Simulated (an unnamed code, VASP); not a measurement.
# Cross-check of AlAs between VASP and the unnamed code, part 2 of 3

Wanted: the spread between two codes on one cell, functional and k mesh. The cell is taken from a series of runs on this material, whose earlier steps may have relaxed, scaled, displaced or heated it; both programs get it as it stands.

VASP 6.6.1 and the unnamed code.

So far: The starting structure; the unnamed code: zone-centre phonons, LDA.

## Step 3: VASP: zone-centre phonons, LDA

Level of this step: LDA; plane waves and PAW (Al, As) (VASP).

The same cell, functional (in two slightly different forms) and mesh now go to VASP, with its own data sets.

Lines of VASP's logs that name or quote its potential files are left out.

INCAR reads:

```
SYSTEM = AlAs
PREC = Accurate
ENCUT = 500
EDIFF = 1E-08
NELM = 120
ISMEAR = 0
SIGMA = 0.01
LREAL = .FALSE.
ALGO = Normal
GGA = CA
NBANDS = 24
LORBIT = 11
LWAVE = .FALSE.
LCHARG = .FALSE.
ISIF = 2
IBRION = 8
LEPSILON = .TRUE.
LASPH = .TRUE.
GGA_COMPAT = .FALSE.
EFERMI = MIDGAP
KPAR = 2
```

POSCAR reads:

```
AlAs
1.0
    5.6289683391      0.0000000000      0.0000000000
    0.0000000000      5.6289683391      0.0000000000
    0.0000000000      0.0000000000      5.6289683391
Al As
4 4
Direct
    0.0000000000      0.0000000000      0.0000000000
    0.5000000000      0.5000000000      0.0000000000
    0.5000000000      0.0000000000      0.5000000000
    0.0000000000      0.5000000000      0.5000000000
    0.2500000000      0.2500000000      0.2500000000
    0.7500000000      0.7500000000      0.2500000000
    0.7500000000      0.2500000000      0.7500000000
    0.2500000000      0.7500000000      0.7500000000
```

KPOINTS reads:

```
Automatic mesh
0
Gamma
6 6 6
0 0 0
```

The projector-augmented-wave data sets are Al and As (LDA family, release 64).

Run with:

```sh
$ mpirun -np 2 vasp_std
```

Output:

```text
[banner, memory and clock lines left out]
running    2 mpi-ranks, on    1 nodes
 distrk:  each k-point on    1 cores,    2 groups
 distr:  one band on    1 cores,    1 groups

 POSCAR found type information on POSCAR AlAs
 POSCAR found :  2 types and       8 ions
 LDA part: xc-table for (Slater(with rela. corr.)+CA(PZ))
 , standard interpolation
 POSCAR, INCAR and KPOINTS ok, starting setup
 FFT: planning ... GRIDC
 FFT: planning ... GRID_SOFT
 FFT: planning ... GRID
 WAVECAR not read
 entering main loop
       N       E                     dE             d eps       ncg     rms          rms(c)
DAV:   1     0.929873578811E+02    0.92987E+02   -0.11314E+04   960   0.103E+03
DAV:   2    -0.347112785389E+02   -0.12770E+03   -0.11932E+03  1296   0.155E+02
DAV:   3    -0.432137935161E+02   -0.85025E+01   -0.84456E+01  1240   0.412E+01
DAV:   4    -0.433456380943E+02   -0.13184E+00   -0.13178E+00  1192   0.605E+00
DAV:   5    -0.433479593319E+02   -0.23212E-02   -0.23210E-02  1288   0.816E-01    0.683E+00
DAV:   6    -0.423109637425E+02    0.10370E+01   -0.14323E+00  1104   0.421E+00    0.385E+00
DAV:   7    -0.420765464413E+02    0.23442E+00   -0.68175E-01  1112   0.290E+00    0.124E+00
DAV:   8    -0.420628409568E+02    0.13705E-01   -0.39780E-02  1152   0.878E-01    0.165E-01
DAV:   9    -0.420628783501E+02   -0.37393E-04   -0.15795E-03  1168   0.201E-01    0.699E-02
DAV:  10    -0.420629184258E+02   -0.40076E-04   -0.11039E-04  1200   0.469E-02    0.128E-02
DAV:  11    -0.420629154577E+02    0.29681E-05   -0.13107E-05  1160   0.163E-02    0.995E-03
DAV:  12    -0.420629145363E+02    0.92134E-06   -0.22682E-06  1232   0.586E-03    0.163E-03
DAV:  13    -0.420629145383E+02   -0.19591E-08   -0.13582E-07  1168   0.157E-03    0.114E-03
DAV:  14    -0.420629145407E+02   -0.24395E-08   -0.73490E-09   800   0.421E-04
   1 F= -.42062915E+02 E0= -.42062915E+02  d E =0.000000E+00
 Linear response reoptimize wavefunctions to high precision
DAV:   1    -0.420629145404E+02    0.26603E-09   -0.33543E-09   720   0.244E-04
DAV:   2    -0.420629145407E+02   -0.21078E-09   -0.45065E-10   712   0.114E-04
DAV:   3    -0.420629145407E+02   -0.36152E-10   -0.87882E-11   648   0.509E-05
 Linear response G [H, r] |phi>, progress :
  Direction:   1
       N       E                     dE             d eps       ncg     rms
RMM:   1    -0.166641653370E+03   -0.16664E+03    0.93934E+01  2247   0.710E+01
RMM:   2    -0.124483631265E+03    0.42158E+02   -0.17311E+01  1603   0.186E+01
RMM:   3    -0.124590126429E+03   -0.10650E+00   -0.45322E-01  1647   0.280E+00
RMM:   4    -0.124593357488E+03   -0.32311E-02   -0.13168E-02  1707   0.490E-01
RMM:   5    -0.124593450172E+03   -0.92684E-04   -0.63616E-04  1751   0.964E-02
RMM:   6    -0.124593457677E+03   -0.75048E-05   -0.35415E-05  1742   0.205E-02
RMM:   7    -0.124593457935E+03   -0.25894E-06   -0.87515E-06  1759   0.512E-03
RMM:   8    -0.124593457905E+03    0.30682E-07   -0.71219E-06  1737   0.186E-03
RMM:   9    -0.124593457937E+03   -0.32535E-07   -0.29982E-05  1634   0.119E-03
RMM:  10    -0.124593457932E+03    0.51395E-08   -0.24817E-05  1290   0.103E-03
RMM:  11    -0.124593457976E+03   -0.44032E-07   -0.22401E-06  1116   0.999E-04
RMM:  12    -0.124593457979E+03   -0.26786E-08   -0.84037E-06  1034   0.991E-04
RMM:  13    -0.124593457977E+03    0.23391E-08   -0.75571E-06  1001   0.988E-04
 Linear response G [H, r] |phi>, progress :
  Direction:   2
       N       E                     dE             d eps       ncg     rms
RMM:   1    -0.175306307733E+03   -0.17531E+03    0.12232E+02  2207   0.735E+01
RMM:   2    -0.140397086253E+03    0.34909E+02   -0.19243E+01  1628   0.197E+01
RMM:   3    -0.140485489884E+03   -0.88404E-01   -0.59576E-01  1673   0.300E+00
RMM:   4    -0.140487410695E+03   -0.19208E-02   -0.19173E-02  1710   0.521E-01
RMM:   5    -0.140487208637E+03    0.20206E-03   -0.14072E-03  1762   0.979E-02
RMM:   6    -0.140487155742E+03    0.52895E-04   -0.21209E-04  1738   0.202E-02
RMM:   7    -0.140487141745E+03    0.13997E-04   -0.48394E-05  1755   0.466E-03
RMM:   8    -0.140487138949E+03    0.27961E-05   -0.40372E-05  1779   0.153E-03
RMM:   9    -0.140487138058E+03    0.89053E-06    0.44149E-05  1639   0.895E-04
RMM:  10    -0.140487137899E+03    0.15899E-06    0.73041E-06  1271   0.751E-04
RMM:  11    -0.140487137863E+03    0.35735E-07    0.50371E-06  1076   0.731E-04
RMM:  12    -0.140487137835E+03    0.28481E-07   -0.64829E-06  1007   0.722E-04
RMM:  13    -0.140487137838E+03   -0.34699E-08   -0.11885E-06  1012   0.721E-04
 Linear response G [H, r] |phi>, progress :
  Direction:   3
       N       E                     dE             d eps       ncg     rms
RMM:   1    -0.156889950317E+03   -0.15689E+03    0.43266E+02  2241   0.745E+01
RMM:   2    -0.121480071848E+03    0.35410E+02   -0.19541E+01  1603   0.196E+01
RMM:   3    -0.121496312279E+03   -0.16240E-01   -0.59667E-01  1638   0.298E+00
RMM:   4    -0.121496462037E+03   -0.14976E-03   -0.18040E-02  1691   0.517E-01
[...]
RMM:   7    -0.426271511205E+01   -0.32539E-07   -0.19772E-07  1486   0.331E-04
RMM:   8    -0.426271511980E+01   -0.77529E-08   -0.45439E-07  1076   0.177E-04
RMM:   9    -0.426271511709E+01    0.27140E-08   -0.18763E-06   973   0.155E-04
RMM:  10    -0.426271511896E+01   -0.18737E-08   -0.50605E-07   882   0.148E-04
[...]
RMM:   6    -0.447991363042E+01   -0.15932E-04   -0.57604E-04  4417   0.755E-02    0.226E-02
RMM:   7    -0.448077053472E+01   -0.85690E-03   -0.11687E-04  4326   0.246E-02    0.649E-03
RMM:   8    -0.448111973050E+01   -0.34920E-03   -0.26421E-05  4459   0.974E-03    0.669E-04
RMM:   9    -0.448112027669E+01   -0.54619E-06   -0.96459E-06  4578   0.175E-03    0.312E-04
RMM:  10    -0.448110454059E+01    0.15736E-04   -0.43659E-06  4553   0.698E-04    0.423E-05
RMM:  11    -0.448110412841E+01    0.41219E-06   -0.11037E-06  3859   0.169E-04    0.211E-05
RMM:  12    -0.448110352252E+01    0.60589E-06   -0.19287E-06  2781   0.122E-04    0.322E-06
 change of polarisation eV/A/(eV/A) component  1 :     8.381    -1.975    -0.515
 dielectric tensor                  component  1 :     9.504    -2.004    -0.523
 Linear response to external field, progress :
  Direction:   2
       N       E                     dE             d eps       ncg     rms          rms(c)
RMM:   1    -0.445222659986E+01   -0.44522E+01   -0.19016E+01  4669   0.536E+00
RMM:   2    -0.455330828872E+01   -0.10108E+00   -0.94414E-02  4158   0.101E+00    0.292E+00
RMM:   3    -0.433326682652E+01    0.22004E+00   -0.25344E-01  4001   0.164E+00    0.161E+00
RMM:   4    -0.443871926083E+01   -0.10545E+00   -0.28445E-01  4157   0.174E+00    0.291E-01
RMM:   5    -0.447987426966E+01   -0.41155E-01   -0.10135E-02  4212   0.409E-01    0.378E-02
RMM:   6    -0.447991418861E+01   -0.39919E-04   -0.53775E-04  4419   0.755E-02    0.226E-02
RMM:   7    -0.448076864092E+01   -0.85445E-03   -0.99772E-05  4323   0.246E-02    0.647E-03
RMM:   8    -0.448112053317E+01   -0.35189E-03   -0.15052E-05  4444   0.971E-03    0.672E-04
RMM:   9    -0.448112165808E+01   -0.11249E-05   -0.23347E-06  4578   0.175E-03    0.310E-04
RMM:  10    -0.448110658022E+01    0.15078E-04    0.38017E-06  4552   0.693E-04    0.469E-05
RMM:  11    -0.448110615253E+01    0.42769E-06   -0.33427E-07  3891   0.169E-04    0.215E-05
RMM:  12    -0.448110567786E+01    0.47467E-06    0.85097E-07  2791   0.122E-04    0.271E-06
 change of polarisation eV/A/(eV/A) component  2 :    -0.711     8.381    -1.573
 dielectric tensor                  component  2 :    -0.721     9.504    -1.596
 Linear response to external field, progress :
  Direction:   3
       N       E                     dE             d eps       ncg     rms          rms(c)
RMM:   1    -0.445845724966E+01   -0.44585E+01   -0.19079E+01  4662   0.534E+00
RMM:   2    -0.455330781633E+01   -0.94851E-01   -0.96351E-02  4160   0.100E+00    0.292E+00
RMM:   3    -0.433332220605E+01    0.21999E+00   -0.25300E-01  3997   0.164E+00    0.161E+00
RMM:   4    -0.443884924016E+01   -0.10553E+00   -0.28534E-01  4154   0.174E+00    0.291E-01
RMM:   5    -0.447983698526E+01   -0.40988E-01   -0.10230E-02  4205   0.409E-01    0.379E-02
RMM:   6    -0.447991388695E+01   -0.76902E-04   -0.54480E-04  4428   0.757E-02    0.226E-02
RMM:   7    -0.448076891170E+01   -0.85502E-03   -0.93218E-05  4330   0.245E-02    0.647E-03
RMM:   8    -0.448112058235E+01   -0.35167E-03   -0.15191E-05  4441   0.970E-03    0.666E-04
RMM:   9    -0.448112115811E+01   -0.57576E-06   -0.23013E-06  4582   0.174E-03    0.304E-04
RMM:  10    -0.448110634049E+01    0.14818E-04    0.24678E-06  4534   0.682E-04    0.426E-05
RMM:  11    -0.448110614004E+01    0.20046E-06   -0.58088E-07  3824   0.165E-04    0.214E-05
RMM:  12    -0.448110558933E+01    0.55070E-06   -0.10439E-06  2790   0.121E-04    0.337E-06
 change of polarisation eV/A/(eV/A) component  3 :     0.047    -2.207     8.381
 dielectric tensor                  component  3 :     0.047    -2.239     9.504
 Linear response DOF=           2
 Linear response progress:
  Degree of freedom:   1/  2
       N       E                     dE             d eps       ncg     rms          rms(c)
RMM:   1    -0.104922826307E-01   -0.10492E-01    0.50190E-03  6672   0.537E-01
RMM:   2    -0.782076765050E-02    0.26715E-02   -0.14079E-03  4213   0.166E-01    0.585E-02
RMM:   3    -0.772325815191E-02    0.97509E-04   -0.12788E-04  4432   0.356E-02    0.341E-02
RMM:   4    -0.767652195119E-02    0.46736E-04   -0.68010E-05  4318   0.271E-02    0.698E-03
RMM:   5    -0.766370660117E-02    0.12815E-04    0.53798E-07  4492   0.698E-03    0.123E-03
RMM:   6    -0.766278205780E-02    0.92454E-06   -0.17325E-07  4530   0.117E-03    0.590E-04
RMM:   7    -0.766281645074E-02   -0.34393E-07   -0.31478E-07  4434   0.474E-04    0.781E-05
RMM:   8    -0.766285077514E-02   -0.34324E-07    0.57811E-08  4635   0.105E-04    0.384E-05
RMM:   9    -0.766281846304E-02    0.32312E-07    0.20712E-07  4614   0.489E-05    0.127E-05
RMM:  10    -0.766282141284E-02   -0.29498E-08    0.19993E-07  4685   0.224E-05    0.358E-06
RMM:  11    -0.766282667005E-02   -0.52572E-08    0.86444E-08  4639   0.929E-06    0.136E-06
 first order change of Fermi-energy   0.12403E+00
 force on displaced ion       1 direction 1 : -10.355  -0.000  -0.000
 Born effective charge ion    1 direction 1 :   2.122   0.000   0.000
 Linear response progress:
  Degree of freedom:   2/  2
       N       E                     dE             d eps       ncg     rms          rms(c)
RMM:   1    -0.538333860494E-01   -0.53833E-01    0.91689E-02  5699   0.995E-01
RMM:   2    -0.522935795007E-01    0.15398E-02   -0.19566E-03  4155   0.204E-01    0.836E-02
RMM:   3    -0.523355490206E-01   -0.41970E-04   -0.38202E-04  4374   0.584E-02    0.449E-02
RMM:   4    -0.525139818566E-01   -0.17843E-03   -0.16695E-04  4338   0.370E-02    0.118E-02
RMM:   5    -0.525293724471E-01   -0.15391E-04   -0.41941E-06  4455   0.110E-02    0.297E-03
RMM:   6    -0.525388739825E-01   -0.95015E-05   -0.10485E-06  4563   0.254E-03    0.909E-04
RMM:   7    -0.525337488068E-01    0.51252E-05    0.35941E-07  4601   0.967E-04    0.231E-04
RMM:   8    -0.525342398943E-01   -0.49109E-06   -0.76887E-08  4660   0.232E-04    0.737E-05
RMM:   9    -0.525345243062E-01   -0.28441E-06   -0.14425E-08  4712   0.801E-05    0.259E-05
RMM:  10    -0.525345342082E-01   -0.99020E-08    0.10652E-07  4781   0.310E-05    0.608E-06
RMM:  11    -0.525345061600E-01    0.28048E-07    0.21261E-07  4814   0.188E-05    0.189E-06
RMM:  12    -0.525345005808E-01    0.55792E-08    0.53211E-08  4641   0.138E-05    0.470E-07
 first order change of Fermi-energy  -0.33419E-01
 force on displaced ion       5 direction 1 : -10.646  -0.000   0.000
 Born effective charge ion    5 direction 1 :  -2.129   0.000   0.000
 Born effective charges drift removed
 Linear response finished
```

[end of part 2 of 3]

[Lines on the potential files, build, host, timing and source positions are cut from VASP's logs without a mark.]

[Logs are printed without paths, hosts, clocks, repeated set-up lines and the standing remarks that a program may print on its own settings, such as how far it seeks lower states.]

[Hosts, paths, dates, database ids (printed as entryN), source tags and the programs' standing remarks are cut or masked in the printed files.]

[VASP runs that did not converge can be left out without a line of their own.]
